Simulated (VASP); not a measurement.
GaP (space group P6_3mc): the formation energy from VASP (plane waves, PAW) at several levels of theory. The references are α-Ga and black phosphorus at the same level; no temperature or zero-point terms are added.  Without a dispersion term in the relaxation, distances and binding between the weakly bound layers of black phosphorus are unreliable, and the formation energies carry that uncertainty. GaP itself is wurtzite here, with no such layers.

```json
[
 {"level": "LDA", "formation energy (eV/atom)": "-0.400"},
 {"level": "PBEsol", "formation energy (eV/atom)": "-0.397"}
]
```

The cell of the LDA run:

```
GaP
1.0
    3.79921     0.00000     0.00000
   -1.89961     3.29021     0.00000
    0.00000     0.00000     6.25956
Ga P
2 2
Direct
  0.66667   0.33333   0.50004
  0.33333   0.66667   0.00004
  0.66667   0.33333   0.87396
  0.33333   0.66667   0.37396
```

Only levels that ran to the end are used. Left out are those held back, those with too coarse a band path, GW runs whose mesh misses a band edge, hybrids' fits of cells that aren't cubic and levels without matching references; a question may draw on a part of the rest.
